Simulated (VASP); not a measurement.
Cost and result of VASP (PAW) for the band gap of MoTe2 (2H layered). Gaps are without spin-orbit coupling. Each level names its cell: its own relaxed one, PBE's, or the starting one. A gap is the smallest over the k-mesh and a band path; hybrids may have named points in place of the path, and GW has the mesh alone. The cost counts the self-consistent run with its band path or extra points (for GW, with the PBE run and the diagonalisation ahead of it), each on the mesh and cut-off of its row, so the ratios hold those differences too. With PBE it took about 4 core-minutes. Times come from single runs on busy shared machines, so they are rough: good to a factor of about 2.

Unless said otherwise, spin-orbit coupling is left out, though it shifts the bands of the heavy elements here. Without a dispersion term in the relaxation, distances and binding between the weakly bound layers, chains or molecules are unreliable, and so is what depends on them.

```csv
level,k-mesh,cut-off (eV),band gap (eV),cost over PBE
LDA (own cell),8×8×2,520,0.64,within a factor of 2
PBEsol (own cell),8×8×2,520,0.72,within a factor of 2
PBE (own cell),8×8×2,520,0.94,reference
r2SCAN (own cell),8×8×2,520,___,___
```

### Question
Fill in the missing entries.

### Answer

- r2SCAN (own cell), band gap (eV): 1.07
- r2SCAN (own cell), cost over PBE: about 4 times

Left out are levels that failed, ran on another kind of processor or have no fit band path; at most nine are shown.

The compound is MoTe2 in the 2H layered structure.
